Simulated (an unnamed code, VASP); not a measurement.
# AlP in two plane-wave programs

Aim: how closely do two programs agree when they are given the same cell, functional and k mesh? The cell is taken from a series of runs on this material, whose earlier steps may have relaxed, scaled, displaced or heated it; both programs get it as it stands.

Method: plane waves, with VASP 6.6.1 beside it; HSE06, in the unnamed code.

## Step 1: The structure

The structure is cubic, space group F-43m (No. 216). Conventional cell: a = 5.506 Å, b = 5.506 Å, c = 5.506 Å, α = 90.00°, β = 90.00°, γ = 90.00°. Nearest to P lie 4 Al at 2.38 Å. Al has 4 P at 2.38 Å nearest. Farther neighbours are not listed.

## Step 2: VASP: single point, HSE06

With cell and atoms fixed, the geometry can't cause a difference; cores, projectors, grids and the points listed under the comparison can.

Lines of VASP's logs that name or quote its potential files are left out.

The run reads the wave functions of an earlier VASP run, which isn't shown here.

Input file INCAR:

```
SYSTEM = AlP
PREC = Accurate
ENCUT = 400
EDIFF = 1E-06
NELM = 100
ISMEAR = -1
SIGMA = 0.02
LREAL = .FALSE.
ALGO = Normal
LHFCALC = .TRUE.
AEXX = 0.25
GGA = PE
HFSCREEN = 0.208
LASPH = .TRUE.
NBANDS = 10
PRECFOCK = Fast
LORBIT = 11
LWAVE = .FALSE.
LCHARG = .FALSE.
KPAR = 4
ISIF = 2
```

Input file POSCAR:

```
AlP
1.0
    0.0000000000      2.7532135185      2.7532135185
    2.7532135185      0.0000000000      2.7532135185
    2.7532135185      2.7532135185      0.0000000000
P Al
1 1
Direct
    0.7500000000      0.7500000000      0.7500000000
    0.0000000000      0.0000000000      0.0000000000
```

Input file KPOINTS:

```
Automatic mesh
0
Gamma
6 6 6
0 0 0
```

The projector-augmented-wave data sets are P and Al (PBE family, release 64).

Started as:

```
> mpirun -np 4 vasp_std
```

Numbers of over 12 decimals in the logs are rounded to 6 here.

The log of the run:

```text
[banner, memory and clock lines left out]
running    4 mpi-ranks, on    1 nodes
 distrk:  each k-point on    1 cores,    4 groups
 distr:  one band on    1 cores,    1 groups

 POSCAR found type information on POSCAR P Al
 POSCAR found :  2 types and       2 ions
 LDA part: xc-table for (Slater+PW92), standard interpolation
 found WAVECAR, reading the header
 POSCAR, INCAR and KPOINTS ok, starting setup
 FFT: planning ... GRIDC
 FFT: planning ... GRID_SOFT
 FFT: planning ... GRID
 reading WAVECAR
 the WAVECAR file was read successfully
 initial charge from wavefunction
 entering main loop
       N       E                     dE             d eps       ncg     rms          rms(c)
DAV:   1    -0.119921822309E+02   -0.11992E+02   -0.52451E-01   404   0.372E+00    0.872E+00
DAV:   2    -0.119948730982E+02   -0.26909E-02   -0.72903E-03   372   0.587E-01    0.566E+00
DAV:   3    -0.119943119163E+02    0.56118E-03   -0.26487E-04   396   0.109E-01    0.344E+00
DAV:   4    -0.119940925174E+02    0.21940E-03   -0.51996E-05   364   0.418E-02    0.201E+00
DAV:   5    -0.119940188349E+02    0.73683E-04   -0.19323E-05   368   0.250E-02    0.115E+00
DAV:   6    -0.119939927465E+02    0.26088E-04   -0.66034E-06   394   0.153E-02    0.659E-01
DAV:   7    -0.119939838558E+02    0.88907E-05   -0.21364E-06   346   0.882E-03    0.376E-01
DAV:   8    -0.119939810214E+02    0.28344E-05   -0.62022E-07   194   0.510E-03    0.220E-01
DAV:   9    -0.119939802020E+02    0.81938E-06   -0.39175E-07   174   0.422E-03
   1 F= -.11993980E+02 E0= -.11993980E+02  d E =-.645449E-12
```

OUTCAR, selected parts (step 2):

```text
ion  position               nearest neighbor table
   1  0.750  0.750  0.750-   2 2.38   2 2.38   2 2.38   2 2.38
   2  0.000  0.000  0.000-   1 2.38   1 2.38   1 2.38   1 2.38

  LATTYP: Found a face centered cubic cell.
 ALAT       =     5.5064270370

 Subroutine GETGRP returns: Found 24 space group operations
 (whereof 24 operations were pure point group operations)

The static configuration has the point symmetry T_d .

 Found     16 irreducible k-points:

   k-points           NKPTS =     16   k-points in BZ     NKDIM =    216   number of bands    NBANDS=     10

   dimension x,y,z NGX =    28 NGY =   28 NGZ =   28
   dimension x,y,z NGXF=    56 NGYF=   56 NGZF=   56

   ENCUT  =  400.0 eV  29.40 Ry    5.42 a.u.   6.35  6.35  6.35*2*pi/ulx,y,z

   NELECT =       8.0000    total number of electrons

 k-points in reciprocal lattice and weights: Automatic mesh
   0.00000000  0.00000000  0.00000000       0.005
   0.16666667  0.00000000  0.00000000       0.037
   0.33333333  0.00000000  0.00000000       0.037
   0.50000000  0.00000000  0.00000000       0.019
   0.16666667  0.16666667  0.00000000       0.028
   0.33333333  0.16666667  0.00000000       0.111
   0.50000000  0.16666667  0.00000000       0.111
  -0.33333333  0.16666667  0.00000000       0.111
  -0.16666667  0.16666667  0.00000000       0.056
[...]
-0.33333333  0.33333333  0.16666667       0.111
  -0.33333333  0.50000000  0.16666667       0.056

  exchange ACFDT corr.  =         0.00000000  see jH, gK, PRB 81, 115126

 average (electrostatic) potential at core
       1 -79.3010       2 -71.4158

 E-fermi :   4.3530

 k-point     1 :       0.0000    0.0000    0.0000
  band No.  band energies     occupation
      1      -8.7408      2.00000
      2       3.8773      2.00000
      3       3.8773      2.00000
      4       3.8773      2.00000
      5       7.8710      0.00000
      6       9.3266      0.00000
      7       9.3266      0.00000
      8       9.3266      0.00000
      9      13.8575      0.00000
    ...

 k-point     2 :       0.1667    0.0000    0.0000
  band No.  band energies     occupation
      1      -8.4147      2.00000
      2       1.8884      2.00000
      3       3.6205      2.00000
      4       3.6205      2.00000
      5       8.2711      0.00000
      6       9.7861      0.00000
      7       9.7861      0.00000
      8      10.3896      0.00000
      9      13.1598      0.00000
    ...

 k-point     3 :       0.3333    0.0000    0.0000
  band No.  band energies     occupation
      1      -7.5679      2.00000
      2      -0.8065      2.00000
      3       3.2162      2.00000
      4       3.2162      2.00000
      5       7.6762      0.00000
      6       9.8524      0.00000
      7       9.8524      0.00000
      8      12.7678      0.00000
      9      14.1300      0.00000
    ...

  Total       -0.4380144     -0.4380144     -0.4380144      0.0000000      0.0000000      0.0000000
  in kB      -16.8131564    -16.8131564    -16.8131564      0.0000000      0.0000000      0.0000000
  external PRESSURE =     -16.8131564 kB  Pullay stress =       0.0000000 kB

  energy-cutoff  :      400.00
  volume of cell :       41.74
      direct lattice vectors                 reciprocal lattice vectors
     0.000000000  2.753213518  2.753213518    -0.181605966  0.181605966  0.181605966
     2.753213518  0.000000000  2.753213518     0.181605966 -0.181605966  0.181605966
     2.753213518  2.753213518  0.000000000     0.181605966  0.181605966 -0.181605966

 POSITION                                       TOTAL-FORCE (eV/Angst)
 -----------------------------------------------------------------------------------
      4.12982      4.12982      4.12982        -0.000000     -0.000000     -0.000000
      0.00000      0.00000      0.00000         0.000000      0.000000      0.000000
 -----------------------------------------------------------------------------------
    total drift:                               -0.000000      0.000000      0.000000

  FREE ENERGIE OF THE ION-ELECTRON SYSTEM (eV)
  ---------------------------------------------------
  free  energy   TOTEN  =       -11.9939802020 eV

  energy  without entropy=      -11.9939802020  energy(sigma->0) =      -11.99398020

 total charge
# of ion       s       p       d       tot
------------------------------------------
    1        1.005   1.598   0.000   2.603
    2        0.448   0.390   0.000   0.838
--------------------------------------------------
tot          1.453   1.988   0.000   3.441

[... 3 further parts left out ...]
```

The run ends at a pressure of -1.68 GPa.

## Step 3: unnamed code: single point, HSE06

The unnamed code runs on its PAW soft_1 files.

The same cell, functional, mesh and smearing now go to the unnamed code.

Input file input.yaml:

```yaml
crystal:
  lattice:
    - [0.0, 2.7532135185, 2.7532135185]
    - [2.7532135185, 0.0, 2.7532135185]
    - [2.7532135185, 2.7532135185, 0.0]
  atoms:
    - { symbol: P, position: [0.75, 0.75, 0.75] }
    - { symbol: Al, position: [0.0, 0.0, 0.0] }
kpoints:
  mp_grid: { grid: [6, 6, 6] }
scf:
  occupations: { method: fermi_dirac, width: 0.02 }
hamiltonian:
  xc: hse06
  pseudopotentials: { kind: paw, paw: { folder: soft_1 } }
basis:
  ecutwfc: 600
output:
  forces: true
  stress: true
  write_density: true
  write_potential: true
  elf: true
  volumetric_format: npy
```

Started as:

```
> dft run input.yaml --threads 8 --pin off --max-ram 18432MiB --backend cpu --events-out ev --progress --plain --runs-dir out
```

The log of the run:

```text
Warning: output.stress: scf.convergence.dr2_threshold = 1e-7 eV (the SCF's general default) is looser than the 2e-10 eV advised for a printed stress (1e-10 eV for each atom of the cell: 2). What an SCF threshold leaves in a stress goes as its square root, and in the free energy as the threshold itself, and one threshold admits the most on a small cell: [figures from the program's tests cut] Set scf.convergence.dr2_threshold to 2e-10 eV or tighter. The threshold is an SCF's pass mark: one that does not reach it within its budget of iterations ends unconverged, or closes short of it on a stop that the run arms, and scf.convergence.dr2_threshold's page says what that costs each kind of run
Warning: output.stress: scf.exx.energy_threshold = 1e-6 eV is looser than the 2e-8 eV advised for a stress under a hybrid functional (1e-8 eV for each atom of the cell: 2). Every SCF of the exchange loop can meet its threshold on dr2 while the loop round them stops early: no threshold on dr2 bounds what that leaves in the stress. Set scf.exx.energy_threshold to 2e-8 eV or tighter. The threshold is the loop's pass mark: a loop that does not reach it within its budget of cycles ends unconverged, and scf.exx.energy_threshold's page has the law
Engine: dft, aarch64-unknown-linux-gnu
Pseudopotentials: kind: paw
Pseudopotential: P, paw, valence charge 5, recommended cutoff 420 eV (normal), soft_1/P.paw
Pseudopotential: Al, paw, valence charge 3, recommended cutoff 420 eV (normal), soft_1/Al.paw
Functional definition: HSE06
  parameter a = 0.25
  parameter omega = 0.11/bohr
  exchange = pbe_x - a*pbe_x_sr(omega) + a*exact_x_sr(omega)
  correlation = pbe_c
Crystal: 2 atoms, lattice volume = 41.740 Å³
Basis set: ecut = 600 eV, 1411 PW (Γ), exchange–correlation on 64×64×64 points (8 copies of the dense FFT grid, shifted against one another)
Bands: 8, of which v1, the nominal top of the filled ones, is band 4 counted from 1 (3 counted from 0)
Symmetry: 24 space group operations
Space group: F-43m (ITA 216), of the structure as read, at distance tolerance 3.5e-5 Å
k-points: 16 of 216 (time reversal used)
Non-local potential: P, projectors of the file, l = 0: 2, l = 1: 2, l = 2: 1
Non-local potential: Al, projectors of the file, l = 0: 2, l = 1: 2, l = 2: 1
PAW form: soft (Blöchl's): semilocal exchange-correlation on the pseudo side does not see the compensation charge
PAW frozen core: P, regenerated for the run's functional, and the local potential with it (the file was generated under x = pbe(κ = 0.804, μ = 0.219515), c = pbe(β = 0.066725))
PAW frozen core: Al, regenerated for the run's functional, and the local potential with it (the file was generated under x = pbe(κ = 0.804, μ = 0.219515), c = pbe(β = 0.066725))
PAW one-centre angular grid: P, 110 points (default); XC on 64 Gauss nodes
PAW one-centre angular grid: Al, 110 points (default); XC on 64 Gauss nodes
Initial density: superposition of atomic densities (chi_scale 0.1, normalization cell, long waves kept (reshape's long-wave potential 0.00 eV rms))
Initial wavefunctions: pseudopotential atomic-orbital guess
Functional: x = pbe(κ = 0.804, μ = 0.219515), c = pbe(β = 0.066725), warm-up for x = pbe(κ = 0.804, μ = 0.219515) + 0.25 (exact − pbe) at short range (hse, ω = 0.207870 Å⁻¹), c = pbe(β = 0.066725); HSE06 as pw.x's `hse` composes it (authors' and Libxc's form: `xc: wpbeh`)
SCF iter   1: F=—  HF=-1294.690554 eV  |F-HF|=—  |Δ(HF+E_count)|=         —  Δρ=4.37e-2  dr2=1.04e0  ethr=1.00e-1  ⟨swp⟩=4.9  Hψ=478  notcnv=0
preconditioner: auto → none  [insulator: Δε(μ)=2.177 eV  Ē_g=10.136 eV  σ=0.020 eV  W_gap=1.00  n_scr=8 (ndim 8)  ℏωp=16.3 eV  f_vac=0.000  D(μ)=0.00/eV (n_scr^D=0)]
iter 2 solved again at ethr=1.25e-3 eV; its pass at ethr=1.30e-2 eV (dr2=1.00e-1 eV) is discarded
SCF iter   2: F=—  HF=-1294.445503 eV  |F-HF|=—  |Δ(HF+E_count)|=   2.45e-1  Δρ=1.85e-2  dr2=1.00e-1  ethr=1.25e-3  ⟨swp⟩=3.4  Hψ=580  notcnv=0  defer=5
SCF iter   3: F=—  HF=-1294.432791 eV  |F-HF|=—  |Δ(HF+E_count)|=   1.27e-2  Δρ=6.09e-3  dr2=1.15e-2  ethr=1.25e-3  ⟨swp⟩=2.1  Hψ=257  notcnv=0
SCF iter   4: F=-1294.432244 eV  HF=-1294.432241 eV  |F-HF|=3.10e-6  |Δ(HF+E_count)|=   5.50e-4  Δρ=4.27e-4  dr2=8.49e-5  ethr=1.43e-4  ⟨swp⟩=3.0  Hψ=278  notcnv=0  defer=10
SCF 1 stopped early in 4 iterations: F = -1294.432244 eV  dr2 = 8.49e-5
  greatest PAW one-centre occupation: 0.772 electrons in one spin orbital (limit 2), on the P atom at site 0 (counted from 0), in its partial waves of l = 0
Initial density: handed on by an earlier stage of this run
Initial wavefunctions: those handed on with the density
Functional: x = pbe(κ = 0.804, μ = 0.219515) + 0.25 (exact − pbe) at short range (hse, ω = 0.207870 Å⁻¹), c = pbe(β = 0.066725); HSE06 as pw.x's `hse` composes it (authors' and Libxc's form: `xc: wpbeh`)
Exchange kernel: α = 0.2500, screened, ω = 0.2079 Å⁻¹, Wigner–Seitz truncation, v(0) = 1046.4939 eV·Å³, q-mesh 6×6×6, nearest image of the exchange supercell L = 23.36 Å, pair-density grid 18×18×18, without the augmentation charges, whose exchange is taken in its separable form by FFT convolution over the k-point mesh (sized by the pseudopotential files, 27×27×27 at the most), smooth part of the exact exchange by density-matrix convolution
Frozen-core exchange: fock
SCF iter   1: F=—  HF=-1295.442479 eV  |F-HF|=—  |Δ(HF+E_count)|=         —  Δρ=2.81e-3  dr2=3.33e-3  ethr=1.06e-5  ⟨swp⟩=6.4  Hψ=627  notcnv=0
preconditioner: auto → none  [insulator: Δε(μ)=2.282 eV  Ē_g=11.273 eV  σ=0.020 eV  W_gap=1.00  n_scr=8 (ndim 8)  ℏωp=16.3 eV  f_vac=0.000  D(μ)=0.00/eV (n_scr^D=0)]
SCF iter   2: F=—  HF=-1295.441143 eV  |F-HF|=—  |Δ(HF+E_count)|=   1.34e-3  Δρ=7.89e-4  dr2=4.89e-4  ethr=1.06e-5  ⟨swp⟩=2.9  Hψ=277  notcnv=0
SCF iter   3: F=—  HF=-1295.443017 eV  |F-HF|=—  |Δ(HF+E_count)|=   1.87e-3  Δρ=3.56e-4  dr2=4.14e-5  ethr=3.43e-6  ⟨swp⟩=3.6  Hψ=315  notcnv=0
SCF iter   4: F=—  HF=-1295.443005 eV  |F-HF|=—  |Δ(HF+E_count)|=   1.13e-5  Δρ=2.64e-5  dr2=5.41e-6  ethr=4.25e-7  ⟨swp⟩=2.0  Hψ=192  notcnv=0
SCF iter   5: F=-1295.443043 eV  HF=-1295.443044 eV  |F-HF|=1.02e-6  |Δ(HF+E_count)|=   3.92e-5  Δρ=7.26e-5  dr2=2.08e-6  ethr=2.24e-9  ⟨swp⟩=4.9  Hψ=491  notcnv=0
SCF 2 stopped early in 5 iterations: F = -1295.443043 eV  dr2 = 2.08e-6
  greatest PAW one-centre occupation: 0.766 electrons in one spin orbital (limit 2), on the P atom at site 0 (counted from 0), in its partial waves of l = 0
hybrid outer 1: dexx = +2.413e-3 eV, tail = 4.92e-6 eV
Exchange kernel: α = 0.2500, screened, ω = 0.2079 Å⁻¹, Wigner–Seitz truncation, v(0) = 1046.4939 eV·Å³, q-mesh 6×6×6, nearest image of the exchange supercell L = 23.36 Å, pair-density grid 18×18×18, without the augmentation charges, whose exchange is taken in its separable form by FFT convolution over the k-point mesh (sized by the pseudopotential files, 27×27×27 at the most), smooth part of the exact exchange by density-matrix convolution
Frozen-core exchange: fock
SCF iter   1: F=—  HF=-1295.443029 eV  |F-HF|=—  |Δ(HF+E_count)|=         —  Δρ=1.17e-5  dr2=5.48e-8  ethr=3.08e-7  ⟨swp⟩=3.0  Hψ=277  notcnv=0
preconditioner: auto → none  [insulator: Δε(μ)=2.314 eV  Ē_g=11.280 eV  σ=0.020 eV  W_gap=1.00  n_scr=8 (ndim 8)  ℏωp=16.3 eV  f_vac=0.000  D(μ)=0.00/eV (n_scr^D=0)]
SCF iter   2: F=-1295.443029 eV  HF=-1295.443029 eV  |F-HF|=7.52e-10  |Δ(HF+E_count)|=   6.70e-9  Δρ=3.71e-6  dr2=3.30e-9  ethr=6.67e-10  ⟨swp⟩=3.8  Hψ=268  notcnv=0
SCF 3 converged in 2 iterations: F = -1295.443029 eV  dr2 = 3.30e-9
  Residual-converged pass: ⟨swp⟩=3.6  Hψ=264  notcnv=0  max |occ|·‖R‖ = 2.2e-6 eV (tolerance 2.4e-6 eV)  dr2=3.34e-9  dr2_onsite=1.09e-10  max |Δocc| = 0.0e0
hybrid outer 2: dexx = +1.035e-8 eV, tail = 6.86e-9 eV, Δε = 6.64e-4 eV (about 7.22e-5 eV left of the loop's levels)
hybrid SCF converged: 2 outer / 7 inner (+4 warm-up), last move |dexx| = 1.03e-8 eV, tail = 6.86e-9 eV
Stability not checked: this state was not tested for a lower state beside it, because the functional holds exact exchange (a hybrid, or Hartree-Fock), whose exchange loop this test does not read (fock_operator; see scf.lower_state_search)
Free energy (F): -1295.443029 eV
Frozen-core exchange: fock
Harris-Foulkes:  -1295.443029 eV  (|F-HF|=7.52e-10)
Internal energy: -1295.443029 eV  (E = F + TS)
E sigma→0 (E₀):  -1295.443029 eV
Fermi energy:    5.478344 eV
--- Per-component energies (eV) ---
  E_band       = -4.020973
  E_kinetic    = 91.753358
  E_local      = -79.801634  (includes V_loc(G=0)·N_el)
  E_nonlocal   = 41.441836
  E_hartree    = 25.651296
  E_xc         = -90.117169
  E_vxc        = -73.762371  (∫ρ·V_xc dr)
  E_exx        = -11.799743  (= α·E_x^exact, valence–valence)
  E_paw        = -1037.168958  (= ΣΔE_a)
  E_vpaw       = -11.355248  (= ΣTr[D̂ρ^β])
  E_aug_tail   = 0.000001  (compensation charges beyond the density's cutoff)
  E_ewald      = -235.281517
  E_core_change = -0.120500  (= ΣΔE_core)
  E_smearing   = -0.000000  (= −TS)
  E_closure    = 0.000000  (closes the sum)
  Σ components = -1295.443029   (vs F -1295.443029, Δ=2.27e-13)
--- Forces (eV/Å), atoms counted from 1 ---
  atom   1  P      0.00000000    -0.00000000    -0.00000000
  atom   2  Al    -0.00000000     0.00000000     0.00000000
  max |Σ_I F_I| component: 3.70e-17 eV/Å
--- Stress (GPa, compression-positive) ---
       -1.482882      -0.000000      -0.000000
        0.000000      -1.482882       0.000000
       -0.000000       0.000000      -1.482882
  P = ⅓ Tr σ = -1.4829 GPa (-14.829 kbar)
--- Band table (eV; the first three rows and the last of 16) ---
  k-point 0: bands = ["-8.2717", "4.3214", "4.3214", "4.3214", "8.3391", "9.7878"]
  k-point 1: bands = ["-7.9465", "2.3420", "4.0671", "4.0671", "8.7372", "10.2431"]
  k-point 2: bands = ["-7.1022", "-0.3457", "3.6659", "3.6659", "8.1412", "10.2977"]
  k-point 15: bands = ["-5.7350", "-1.1359", "1.2386", "1.5199", "8.4195", "9.4888"]
  guard bands above this table: 2 of the run's 8 bands. The solve was not asked for them (output.publish_guard_bands: true or output.eigenvalues: true publishes all)
```

Together with a second run for the bands (not shown), it took 2.3 min on 8 threads of Arm Neoverse V1, shared host.

Reading the cycles: dr2 is the Hartree energy of the density residual (eV), the measure of convergence; HF is the Harris–Foulkes estimate of the energy, which meets the free energy F at convergence.

The run ends at a pressure of -1.48 GPa.

## Step 4: Side by side

Known differences besides the potentials themselves: exact exchange at q = 0 is treated differently, which shows on coarse meshes; VASP keeps PBE cores, the unnamed code makes them for the functional; the cutoff is 600 eV in the unnamed code and 400 eV in VASP; VASP takes a coarser grid for exact exchange (PRECFOCK = Fast). Total energies have different zeros and are not compared.

Both answers:

```tsv
quantity	unnamed code	VASP	difference
pressure (GPa)	-1.48	-1.68	+0.20
gap on the k mesh (eV)	2.314	2.315	-0.001
```

A gap on the mesh is an upper bound, since the band edges may lie between its points.

## Step 5: Outcome

```json
{
  "difference in gap on the k mesh (single point, HSE06)": "-0.0013 eV"
}
```

The difference in gap on the k mesh is -0.0013 eV (single point, HSE06), within the 0.08 eV picked in this series as the mark of a large difference. Such differences can come from data sets, numerical settings and the points named under the comparisons, not from the functional's error against experiment.

[Lines on the potential files, build, host, timing and source positions are cut from VASP's logs without a mark.]

[Logs are printed without paths, hosts, clocks, repeated set-up lines and the standing remarks that a program may print on its own settings, such as how far it seeks lower states.]

[Hosts, paths, dates, database ids (printed as entryN), source tags and the programs' standing remarks are cut or masked in the printed files.]

[VASP runs that did not converge can be left out without a line of their own.]
